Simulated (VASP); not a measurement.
Here is the system:

```
CELL_PARAMETERS angstrom
      1.58977    -2.75356     0.00000
      1.58977     2.75356     0.00000
      0.00000     0.00000     5.12533
ATOMIC_POSITIONS crystal
  Zr 0.33333 0.66667 0.25000
  Zr 0.66667 0.33333 0.75000
```

These are PBEsol GGA, VASP's PBE PAW potentials (set 64) (plane waves; VASP 6.6.1) values and carry that method's errors. Run with 480 eV cut-off, 18×18×10 Γ-centred mesh, first-order Methfessel-Paxton smearing of 0.10 eV, potentials Zr_sv.

Each row applies one change to this cell, which was relaxed at other settings and keeps the small stress of the first row; the lattice vectors are held fixed, so ΔE comes from the work done against the force on the moved atom. Stress is in GPa, positive when the cell is compressed.

```json
[
 {"change": "none", "ΔE (meV/atom)": "0.0", "σxx": "0.34", "σyy": "0.34", "σzz": "-0.11", "largest shear component, with its sign (GPa)": "0.00", "largest force (eV/Å)": "0.000"},
 {"change": "atom 2 (Zr) moved by 0.020 Å along z", "ΔE (meV/atom)": "0.4", "σxx": "0.36", "σyy": "0.36", "σzz": "-0.09", "largest shear component, with its sign (GPa)": "0.00", "largest force (eV/Å)": "0.082"},
 {"change": "atom 2 (Zr) moved by -0.020 Å along z", "ΔE (meV/atom)": "0.4", "σxx": "0.36", "σyy": "0.36", "σzz": "-0.09", "largest shear component, with its sign (GPa)": "0.00", "largest force (eV/Å)": "0.082"},
 {"change": "atom 2 (Zr) moved by 0.040 Å along z", "ΔE (meV/atom)": "1.6", "σxx": "0.42", "σyy": "0.42", "σzz": "-0.03", "largest shear component, with its sign (GPa)": "0.00", "largest force (eV/Å)": "0.169"},
 {"change": "atom 2 (Zr) moved by -0.040 Å along z", "ΔE (meV/atom)": "1.6", "σxx": "0.42", "σyy": "0.42", "σzz": "-0.03", "largest shear component, with its sign (GPa)": "0.00", "largest force (eV/Å)": "0.169"},
 {"change": "atom 2 (Zr) moved by 0.070 Å along z", "ΔE (meV/atom)": "5.2", "σxx": "0.53", "σyy": "0.53", "σzz": "0.20", "largest shear component, with its sign (GPa)": "0.00", "largest force (eV/Å)": "0.315"},
 {"change": "atom 2 (Zr) moved by -0.070 Å along z", "ΔE (meV/atom)": "5.2", "σxx": "0.53", "σyy": "0.53", "σzz": "0.20", "largest shear component, with its sign (GPa)": "0.00", "largest force (eV/Å)": "0.315"},
 {"change": "atom 2 (Zr) moved by 0.100 Å along z", "ΔE (meV/atom)": "11.0", "σxx": "0.70", "σyy": "0.70", "σzz": "0.51", "largest shear component, with its sign (GPa)": "0.00", "largest force (eV/Å)": "0.477"},
 {"change": "atom 2 (Zr) moved by -0.100 Å along z", "ΔE (meV/atom)": "11.0", "σxx": "0.70", "σyy": "0.70", "σzz": "0.51", "largest shear component, with its sign (GPa)": "0.00", "largest force (eV/Å)": "0.477"},
 {"change": "atom 2 (Zr) moved by 0.140 Å along z", "ΔE (meV/atom)": "22.8", "σxx": "1.01", "σyy": "1.01", "σzz": "1.05", "largest shear component, with its sign (GPa)": "0.00", "largest force (eV/Å)": "0.717"},
 {"change": "atom 2 (Zr) moved by -0.140 Å along z", "ΔE (meV/atom)": "22.8", "σxx": "1.01", "σyy": "1.01", "σzz": "1.05", "largest shear component, with its sign (GPa)": "0.00", "largest force (eV/Å)": "0.717"},
 {"change": "atom 2 (Zr) moved by 0.180 Å along z", "ΔE (meV/atom)": "39.6", "σxx": "1.38", "σyy": "1.38", "σzz": "1.86", "largest shear component, with its sign (GPa)": "0.00", "largest force (eV/Å)": "0.972"},
 {"change": "atom 2 (Zr) moved by -0.180 Å along z", "ΔE (meV/atom)": "39.6", "σxx": "1.38", "σyy": "1.38", "σzz": "1.86", "largest shear component, with its sign (GPa)": "0.00", "largest force (eV/Å)": "0.972"}
]
```

Failed runs are left out, and for metals the shear rows, which the mesh's noise covers.

The compound is Zr in the hcp structure.
